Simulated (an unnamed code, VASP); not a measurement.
**HfO2 in two plane-wave programs**

One calculation is typed for both programs; each brings its own data sets. How far apart do they land? The cell is taken from a series of runs on this material, whose earlier steps may have relaxed, scaled, displaced or heated it; both programs get it as it stands.

Main program and level: unnamed code; plane waves, with VASP 6.6.1 beside it; PBE.

## (1) Starting point

The cell holds 3 atoms: 1 Hf and 2 O. Cell: a = 3.118 Å, b = 3.189 Å, c = 28.700 Å, α = 90.0°, β = 90.0°, γ = 119.3°. Vacuum lies along c.

## (2) VASP: zone-centre phonons, PBE

Second derivatives magnify differences that forces hide, and they need a tight electronic threshold.

Lines of VASP's logs that name or quote its potential files are left out.

Input file INCAR:

```
SYSTEM = HfO2
PREC = Accurate
ENCUT = 600
EDIFF = 1E-08
NELM = 120
ISMEAR = 0
SIGMA = 0.01
LREAL = .FALSE.
ALGO = Normal
GGA = PE
NBANDS = 17
LASPH = .TRUE.
LORBIT = 11
LWAVE = .FALSE.
LCHARG = .FALSE.
ISIF = 2
IBRION = 8
GGA_COMPAT = .FALSE.
EFERMI = MIDGAP
NELMDL = -8
KPAR = 2
```

Input file POSCAR:

```
HfO2
1.0
    3.1181450886      0.0000000000      0.0000000000
   -1.5590725443      2.7814046452      0.0000000000
    0.0000000000      0.0000000000     28.7000000000
Hf O
1 2
Direct
    0.3333307265      0.6666614530      0.3484320557
    0.6666679701      0.3333359402      0.3888127526
    0.6666679701      0.3333359402      0.3080513588
```

Input file KPOINTS:

```
Automatic mesh
0
Gamma
12 12 1
0 0 0
```

The projector-augmented-wave data sets are Hf_pv and O (PBE family, release 64).

Command:

```console
> mpirun -np 2 vasp_std
```

Numbers of over 12 decimals in the logs are rounded to 6 here.

Log:

```text
[banner, memory and clock lines left out]
running    2 mpi-ranks, on    1 nodes
 distrk:  each k-point on    1 cores,    2 groups
 distr:  one band on    1 cores,    1 groups

 POSCAR found type information on POSCAR HfO
 POSCAR found :  2 types and       3 ions
 LDA part: xc-table for (Slater+PW92), standard interpolation
 POSCAR, INCAR and KPOINTS ok, starting setup
 FFT: planning ... GRIDC
 FFT: planning ... GRID_SOFT
 FFT: planning ... GRID
 WAVECAR not read
 entering main loop
       N       E                     dE             d eps       ncg     rms          rms(c)
DAV:   1     0.150329109723E+03    0.15033E+03   -0.10773E+04  1806   0.107E+03
DAV:   2    -0.115468789458E+02   -0.16188E+03   -0.15607E+03  2037   0.222E+02
DAV:   3    -0.334503926251E+02   -0.21904E+02   -0.21832E+02  1792   0.840E+01
DAV:   4    -0.338401765324E+02   -0.38978E+00   -0.38852E+00  2276   0.123E+01
DAV:   5    -0.338437997474E+02   -0.36232E-02   -0.36187E-02  1990   0.114E+00
DAV:   6    -0.338438795883E+02   -0.79841E-04   -0.79805E-04  2152   0.166E-01
DAV:   7    -0.338438823975E+02   -0.28091E-05   -0.28083E-05  2091   0.285E-02
DAV:   8    -0.338438825147E+02   -0.11725E-06   -0.11721E-06  2169   0.564E-03    0.461E+01
DAV:   9    -0.283826454920E+02    0.54612E+01   -0.27166E+01  1622   0.351E+01    0.442E+01
DAV:  10    -0.281626740530E+02    0.21997E+00   -0.17140E+00  1817   0.921E+00    0.327E+01
DAV:  11    -0.281228955781E+02    0.39778E-01   -0.47638E-01  1832   0.617E+00    0.102E+01
DAV:  12    -0.280947297545E+02    0.28166E-01   -0.56267E-02  1645   0.194E+00    0.120E+00
DAV:  13    -0.280947898913E+02   -0.60137E-04   -0.44430E-03  2161   0.466E-01    0.618E-01
DAV:  14    -0.280947485611E+02    0.41330E-04   -0.18632E-04  1962   0.936E-02    0.287E-01
[...]
DAV:  23    -0.280950347916E+02   -0.59356E-05   -0.24812E-07  1861   0.114E-03    0.127E-04
DAV:  24    -0.280950361479E+02   -0.13563E-05   -0.18160E-08  1815   0.351E-04    0.323E-04
DAV:  25    -0.280950370827E+02   -0.93482E-06   -0.16854E-08  1630   0.316E-04    0.223E-04
DAV:  26    -0.280950374293E+02   -0.34653E-06   -0.34742E-09  1735   0.171E-04    0.137E-04
DAV:  27    -0.280950375069E+02   -0.77640E-07   -0.26770E-10  1542   0.888E-05    0.350E-05
DAV:  28    -0.280950375237E+02   -0.16841E-07    0.37819E-10  1131   0.380E-05    0.106E-05
DAV:  29    -0.280950375343E+02   -0.10562E-07    0.38710E-10  1182   0.332E-05    0.605E-06
DAV:  30    -0.280950375388E+02   -0.45125E-08    0.42666E-10  1025   0.200E-05
   1 F= -.28095038E+02 E0= -.28095038E+02  d E =0.000000E+00
 Linear response reoptimize wavefunctions to high precision
DAV:   1    -0.280950375379E+02    0.89767E-09    0.42772E-10  1296   0.697E-06
DAV:   2    -0.280950375379E+02   -0.20009E-10    0.42608E-10   827   0.204E-06
 Linear response DOF=           6
 Linear response progress:
  Degree of freedom:   1/  6
       N       E                     dE             d eps       ncg     rms          rms(c)
RMM:   1    -0.217257214247E+00   -0.21726E+00    0.27866E+00  2931   0.103E+01
RMM:   2    -0.211495748017E+00    0.57615E-02   -0.30042E-02  3896   0.119E+00    0.101E+00
RMM:   3    -0.210697887469E+00    0.79786E-03   -0.10120E-03  4703   0.180E-01    0.572E-01
RMM:   4    -0.209904306350E+00    0.79358E-03   -0.21858E-04  5256   0.982E-02    0.190E-01
RMM:   5    -0.209635900433E+00    0.26841E-03   -0.42986E-05  5336   0.341E-02    0.241E-02
RMM:   6    -0.209652571304E+00   -0.16671E-04   -0.70244E-06  5224   0.118E-02    0.219E-02
RMM:   7    -0.209651158879E+00    0.14124E-05   -0.22617E-06  5813   0.313E-03    0.203E-02
RMM:   8    -0.209640853611E+00    0.10305E-04   -0.47066E-07  5058   0.227E-03    0.753E-03
RMM:   9    -0.209642027842E+00   -0.11742E-05   -0.53956E-06  5350   0.825E-04    0.352E-03
RMM:  10    -0.209641673346E+00    0.35450E-06   -0.39884E-06  5843   0.297E-04    0.984E-04
RMM:  11    -0.209641590383E+00    0.82962E-07   -0.14764E-06  5539   0.114E-04    0.228E-04
RMM:  12    -0.209641667528E+00   -0.77145E-07   -0.98205E-07  5886   0.558E-05    0.166E-04
RMM:  13    -0.209641713771E+00   -0.46243E-07   -0.55132E-07  5721   0.312E-05    0.603E-06
RMM:  14    -0.209641727662E+00   -0.13891E-07   -0.30165E-07  5542   0.182E-05    0.401E-05
RMM:  15    -0.209641730716E+00   -0.30542E-08   -0.17757E-07  4994   0.128E-05    0.826E-06
RMM:  16    -0.209641730437E+00    0.27912E-09   -0.97891E-08  4240   0.965E-06    0.770E-07
 first order change of Fermi-energy   0.33776E-03
 force on displaced ion       1 direction 1 : -11.457   0.002   0.000
 Linear response progress:
  Degree of freedom:   2/  6
       N       E                     dE             d eps       ncg     rms          rms(c)
RMM:   1    -0.219771750061E+00   -0.21977E+00    0.27171E+00  1692   0.103E+01
RMM:   2    -0.213645445590E+00    0.61263E-02   -0.30220E-02  2261   0.118E+00    0.991E-01
RMM:   3    -0.212842823910E+00    0.80262E-03   -0.96846E-04  2741   0.179E-01    0.558E-01
RMM:   4    -0.212085893005E+00    0.75693E-03   -0.16938E-04  2997   0.947E-02    0.191E-01
RMM:   5    -0.211813098365E+00    0.27279E-03   -0.16611E-05  3043   0.347E-02    0.212E-02
RMM:   6    -0.211831961244E+00   -0.18863E-04   -0.29068E-05  3007   0.120E-02    0.198E-02
RMM:   7    -0.211829527147E+00    0.24341E-05   -0.13688E-05  3325   0.326E-03    0.178E-02
[...]
RMM:  11    -0.301044825476E+00    0.83750E-06   -0.18724E-05  2887   0.351E-03    0.284E-03
RMM:  12    -0.301045331689E+00   -0.50621E-06   -0.80344E-06  2808   0.241E-03    0.174E-03
RMM:  13    -0.301045099758E+00    0.23193E-06    0.33968E-06  2883   0.102E-03    0.125E-03
RMM:  14    -0.301046244910E+00   -0.11452E-05    0.69156E-07  2902   0.985E-04    0.677E-04
RMM:  15    -0.301045824234E+00    0.42068E-06   -0.32228E-06  2946   0.334E-04    0.231E-04
RMM:  16    -0.301045564984E+00    0.25925E-06   -0.13039E-06  2909   0.245E-04    0.113E-04
RMM:  17    -0.301045636692E+00   -0.71708E-07    0.19923E-08  2847   0.167E-04    0.805E-05
RMM:  18    -0.301045635205E+00    0.14863E-08    0.80032E-08  2971   0.701E-05    0.606E-05
 first order change of Fermi-energy   0.10815E-03
 force on displaced ion       1 direction 3 :  -0.000  -0.003 -26.099
 Linear response progress:
  Degree of freedom:   4/  6
       N       E                     dE             d eps       ncg     rms          rms(c)
RMM:   1    -0.360639812341E+00   -0.36064E+00    0.30486E-01  5767   0.382E+00
RMM:   2    -0.357489838547E+00    0.31500E-02   -0.84374E-03  3828   0.621E-01    0.578E-01
RMM:   3    -0.358767548053E+00   -0.12777E-02   -0.73042E-04  3848   0.177E-01    0.348E-01
RMM:   4    -0.361100660223E+00   -0.23331E-02   -0.68064E-04  3741   0.181E-01    0.297E-02
RMM:   5    -0.360776120550E+00    0.32454E-03   -0.41983E-05  4138   0.358E-02    0.203E-02
RMM:   6    -0.360665789267E+00    0.11033E-03   -0.37043E-06  4299   0.126E-02    0.104E-02
RMM:   7    -0.360670525466E+00   -0.47362E-05   -0.40525E-07  4421   0.347E-03    0.616E-03
RMM:   8    -0.360669590004E+00    0.93546E-06   -0.28297E-08  4709   0.105E-03    0.399E-03
RMM:   9    -0.360672010555E+00   -0.24206E-05   -0.13231E-08  4596   0.600E-04    0.191E-03
RMM:  10    -0.360673965219E+00   -0.19547E-05   -0.49853E-09  4528   0.550E-04    0.253E-04
RMM:  11    -0.360673157160E+00    0.80806E-06   -0.25448E-09  4436   0.112E-04    0.570E-05
RMM:  12    -0.360673239738E+00   -0.82577E-07   -0.37022E-09  4906   0.380E-05    0.271E-05
RMM:  13    -0.360673319070E+00   -0.79333E-07    0.15575E-09  4838   0.194E-05    0.161E-05
RMM:  14    -0.360673304904E+00    0.14167E-07   -0.13898E-08  4676   0.150E-05    0.548E-06
RMM:  15    -0.360673310595E+00   -0.56909E-08   -0.80001E-09  3989   0.131E-05    0.288E-06
 first order change of Fermi-energy  -0.39607E-04
 force on displaced ion       2 direction 1 :  -1.379   0.050  -0.004
 Linear response progress:
  Degree of freedom:   5/  6
       N       E                     dE             d eps       ncg     rms          rms(c)
RMM:   1    -0.361836121791E+00   -0.36184E+00    0.30017E-01  3323   0.381E+00
RMM:   2    -0.357916349322E+00    0.39198E-02   -0.84270E-03  2209   0.620E-01    0.568E-01
RMM:   3    -0.359174828464E+00   -0.12585E-02   -0.77896E-04  2245   0.180E-01    0.343E-01
RMM:   4    -0.361487826271E+00   -0.23130E-02   -0.71128E-04  2162   0.183E-01    0.304E-02
RMM:   5    -0.361145558625E+00    0.34227E-03   -0.46228E-05  2461   0.377E-02    0.218E-02
RMM:   6    -0.361041593278E+00    0.10397E-03   -0.55039E-06  2553   0.138E-02    0.125E-02
RMM:   7    -0.361026380037E+00    0.15213E-04   -0.43991E-07  2687   0.338E-03    0.108E-02
RMM:   8    -0.361037217445E+00   -0.10837E-04   -0.13469E-07  2507   0.221E-03    0.380E-03
RMM:   9    -0.361035657057E+00    0.15604E-05   -0.29451E-08  2558   0.136E-03    0.561E-04
RMM:  10    -0.361038010533E+00   -0.23535E-05   -0.33003E-09  2703   0.299E-04    0.367E-04
RMM:  11    -0.361038712325E+00   -0.70179E-06   -0.16605E-09  2574   0.165E-04    0.636E-05
RMM:  12    -0.361038661474E+00    0.50850E-07   -0.21852E-09  2684   0.440E-05    0.380E-05
RMM:  13    -0.361038770395E+00   -0.10892E-06   -0.75501E-09  2729   0.470E-05    0.214E-05
RMM:  14    -0.361038759821E+00    0.10574E-07   -0.20806E-08  2687   0.251E-05    0.738E-06
RMM:  15    -0.361038733046E+00    0.26775E-07   -0.22804E-08  2709   0.371E-05    0.451E-06
RMM:  16    -0.361038740380E+00   -0.73341E-08   -0.13704E-08  2757   0.269E-05    0.459E-06
 first order change of Fermi-energy  -0.76157E+00
 force on displaced ion       2 direction 2 :   0.000  -1.138   0.521
 Linear response progress:
  Degree of freedom:   6/  6
       N       E                     dE             d eps       ncg     rms          rms(c)
RMM:   1    -0.406399034468E+00   -0.40640E+00    0.26898E-01  3156   0.370E+00
RMM:   2    -0.398969241659E+00    0.74298E-02   -0.82541E-03  2152   0.600E-01    0.578E-01
RMM:   3    -0.399508347283E+00   -0.53911E-03   -0.14257E-03  2308   0.217E-01    0.422E-01
RMM:   4    -0.401039358528E+00   -0.15310E-02   -0.19464E-03  2440   0.246E-01    0.103E-01
RMM:   5    -0.400783480060E+00    0.25588E-03   -0.30373E-04  2283   0.993E-02    0.360E-02
RMM:   6    -0.400581584345E+00    0.20190E-03   -0.21578E-05  2509   0.261E-02    0.220E-02
RMM:   7    -0.400444932949E+00    0.13665E-03   -0.31296E-06  2535   0.140E-02    0.909E-03
RMM:   8    -0.400421496952E+00    0.23436E-04   -0.11167E-06  2518   0.394E-03    0.400E-03
RMM:   9    -0.400389910906E+00    0.31586E-04   -0.85058E-07  2510   0.313E-03    0.131E-03
RMM:  10    -0.400364145351E+00    0.25766E-04   -0.28414E-06  2665   0.473E-03    0.248E-03
RMM:  11    -0.400351684955E+00    0.12460E-04   -0.58103E-07  2637   0.185E-03    0.632E-04
RMM:  12    -0.400344920334E+00    0.67646E-05   -0.25018E-07  2729   0.119E-03    0.177E-04
RMM:  13    -0.400342926184E+00    0.19941E-05   -0.27448E-07  2793   0.961E-04    0.409E-04
RMM:  14    -0.400341913542E+00    0.10126E-05   -0.51658E-07  2763   0.411E-04    0.503E-05
RMM:  15    -0.400341158572E+00    0.75497E-06   -0.14765E-06  2789   0.223E-04    0.759E-05
RMM:  16    -0.400340684597E+00    0.47397E-06   -0.90907E-07  2793   0.153E-04    0.727E-05
RMM:  17    -0.400340480298E+00    0.20430E-06   -0.57104E-07  2766   0.111E-04    0.747E-06
RMM:  18    -0.400340422719E+00    0.57579E-07   -0.30690E-07  2768   0.846E-05    0.191E-05
RMM:  19    -0.400340383610E+00    0.39109E-07   -0.22653E-07  2645   0.668E-05    0.266E-06
RMM:  20    -0.400340373480E+00    0.10130E-07   -0.17706E-07  2557   0.286E-05    0.171E-06
RMM:  21    -0.400340362637E+00    0.10843E-07   -0.10804E-07  2524   0.256E-05    0.164E-06
RMM:  22    -0.400340355245E+00    0.73917E-08   -0.78183E-08  2494   0.202E-05    0.114E-06
 first order change of Fermi-energy  -0.25035E+01
 force on displaced ion       2 direction 3 :   0.000   0.543 -20.051
 Linear response finished
```

From OUTCAR (step 2):

```text
ion  position               nearest neighbor table
   1  0.333  0.667  0.348-   2 2.15   3 2.15   2 2.15   3 2.15   2 2.19   3 2.19
   2  0.667  0.333  0.389-   1 2.15   1 2.15   1 2.19
   3  0.667  0.333  0.308-   1 2.15   1 2.15   1 2.19

  LATTYP: Found a base centered orthorhombic cell.
 ALAT       =     3.1181450886
 B/A-ratio  =     1.7840123318
 C/A-ratio  =     9.2041900503

 Subroutine GETGRP returns: Found  4 space group operations
 (whereof  2 operations were pure point group operations)

The static configuration has the point symmetry C_1h.
 The point group associated with its full space group is C_2v.

 Found     43 irreducible k-points:

   k-points           NKPTS =     43   k-points in BZ     NKDIM =     43   number of bands    NBANDS=     17

   dimension x,y,z NGX =    28 NGY =   28 NGZ =  240
   dimension x,y,z NGXF=    56 NGYF=   56 NGZF=  480

   ENCUT  =  600.0 eV  44.10 Ry    6.64 a.u.   6.23  6.37 57.32*2*pi/ulx,y,z

   NELECT =      22.0000    total number of electrons

 k-points in reciprocal lattice and weights: Automatic mesh
   0.00000000  0.00000000  0.00000000       0.007
   0.08333333  0.00000000  0.00000000       0.028
   0.16666667  0.00000000  0.00000000       0.028
   0.25000000  0.00000000  0.00000000       0.028
   0.33333333  0.00000000  0.00000000       0.028
   0.41666667 -0.00000000  0.00000000       0.028
   0.50000000  0.00000000  0.00000000       0.014
   0.00000000  0.08333333  0.00000000       0.014
   0.08333333  0.08333333  0.00000000       0.028
[...]
0.16666667  0.41666667  0.00000000       0.014
   0.00000000  0.50000000  0.00000000       0.007

 average (electrostatic) potential at core
       1 -48.2523       2 -80.2431       3 -80.2431

  Total       -1.7043362     -3.1045181     -0.4287089      0.0000000      0.0000000      0.0000000
  in kB      -10.9704250    -19.9830783     -2.7595021      0.0000000      0.0000000      0.0000000
  external PRESSURE =     -11.2376685 kB  Pullay stress =       0.0000000 kB

  energy-cutoff  :      600.00
  volume of cell :      248.91
      direct lattice vectors                 reciprocal lattice vectors
     3.118145089  0.000000000  0.000000000     0.320703486  0.179765285  0.000000000
    -1.559072544  2.781404645  0.000000000     0.000000000  0.359530571  0.000000000
     0.000000000  0.000000000 28.700000000     0.000000000  0.000000000  0.034843206

 POSITION                                       TOTAL-FORCE (eV/Angst)
 -----------------------------------------------------------------------------------
      0.00000      1.85426     10.00000         0.000000     -0.013521     -0.000000
      1.55907      0.92714     11.15893         0.000000      0.006761     -0.149252
      1.55907      0.92714      8.84107         0.000000      0.006761      0.149252
 -----------------------------------------------------------------------------------
    total drift:                                0.000001      0.000277     -0.000112

 Eigenvectors and eigenvalues of the dynamical matrix
 ----------------------------------------------------

   1 f  =   20.332184 THz   127.750878 2PiTHz  678.208649 cm-1    84.087118 meV
             X         Y         Z           dx          dy          dz
      0.000000  1.854255 10.000000     0.000000   -0.009902   -0.000000
      1.559073  0.927142 11.158926    -0.000000    0.016125   -0.706888
      1.559073  0.927142  8.841074    -0.000000    0.016125    0.706888

   2 f  =   15.343764 THz    96.407714 2PiTHz  511.812885 cm-1    63.456682 meV
             X         Y         Z           dx          dy          dz
      0.000000  1.854255 10.000000     0.000000   -0.000000    0.389664
      1.559073  0.927142 11.158926    -0.000000    0.024566   -0.650751
      1.559073  0.927142  8.841074    -0.000000   -0.024566   -0.650751

   3 f  =   10.165793 THz    63.873563 2PiTHz  339.094363 cm-1    42.042324 meV
             X         Y         Z           dx          dy          dz
      0.000000  1.854255 10.000000     0.389609   -0.000000    0.000000
      1.559073  0.927142 11.158926    -0.651231   -0.000000    0.000000
      1.559073  0.927142  8.841074    -0.651231   -0.000000    0.000000

   4 f  =    9.920052 THz    62.329524 2PiTHz  330.897312 cm-1    41.026019 meV
             X         Y         Z           dx          dy          dz
      0.000000  1.854255 10.000000    -0.000000    0.389576    0.000000
      1.559073  0.927142 11.158926     0.000000   -0.651004   -0.017579
      1.559073  0.927142  8.841074     0.000000   -0.651004    0.017579

   5 f  =    0.007794 THz     0.048972 2PiTHz    0.259982 cm-1     0.032234 meV
             X         Y         Z           dx          dy          dz
      0.000000  1.854255 10.000000     0.000000   -0.000000   -0.920842
      1.559073  0.927142 11.158926     0.000000   -0.000786   -0.275726
      1.559073  0.927142  8.841074     0.000000    0.000786   -0.275726

   6 f/i=    0.003273 THz     0.020565 2PiTHz    0.109176 cm-1     0.013536 meV
             X         Y         Z           dx          dy          dz
      0.000000  1.854255 10.000000     0.920980    0.000000    0.000000
      1.559073  0.927142 11.158926     0.275495    0.000000    0.000000
      1.559073  0.927142  8.841074     0.275495    0.000000    0.000000

   7 f/i=    0.005137 THz     0.032274 2PiTHz    0.171335 cm-1     0.021243 meV
             X         Y         Z           dx          dy          dz
      0.000000  1.854255 10.000000     0.000000   -0.920941    0.000000
      1.559073  0.927142 11.158926     0.000000   -0.275561    0.000165
      1.559073  0.927142  8.841074     0.000000   -0.275561   -0.000165

   8 f/i=    6.747290 THz    42.394473 2PiTHz  225.065365 cm-1    27.904536 meV
             X         Y         Z           dx          dy          dz
      0.000000  1.854255 10.000000     0.000000   -0.000000    0.000000
      1.559073  0.927142 11.158926    -0.707107   -0.000000    0.000000
      1.559073  0.927142  8.841074     0.707107   -0.000000    0.000000

   9 f/i=    7.013854 THz    44.069347 2PiTHz  233.957000 cm-1    29.006958 meV
             X         Y         Z           dx          dy          dz
      0.000000  1.854255 10.000000    -0.000000   -0.000000    0.014569
      1.559073  0.927142 11.158926    -0.000000   -0.706679   -0.022315
      1.559073  0.927142  8.841074    -0.000000    0.706679   -0.022315

 ELASTIC MODULI CONTR FROM IONIC RELAXATION (kBar)
 Direction    XX          YY          ZZ          XY          YZ          ZX
 --------------------------------------------------------------------------------
 XX         -13.3106    -12.8661    -79.2359      0.0000     -0.0000      0.0000
 YY         -12.8661    -19.0874    -74.3842     -0.0000     -0.0000     -0.0000
 ZZ         -79.2359    -74.3842   -472.4089      0.0000     -0.0000      0.0000
 XY           0.0000     -0.0000      0.0000     -0.5841      0.0000     -0.0000
 YZ          -0.0000      0.0000     -0.0000      0.0000     -0.4329     -0.0000
 ZX           0.0000     -0.0000      0.0000     -0.0000     -0.0000     -0.0000
 --------------------------------------------------------------------------------
```

Harder data sets than Hf_pv exist (the GW ones), and pressures, volumes and forces can shift noticeably with them.

[end of part 1 of 2]

[Lines on the potential files, build, host, timing and source positions are cut from VASP's logs without a mark.]

[Logs are printed without paths, hosts, clocks, repeated set-up lines and the standing remarks that a program may print on its own settings, such as how far it seeks lower states.]

[Hosts, paths, dates, database ids (printed as entryN), source tags and the programs' standing remarks are cut or masked in the printed files.]

[VASP runs that did not converge can be left out without a line of their own.]
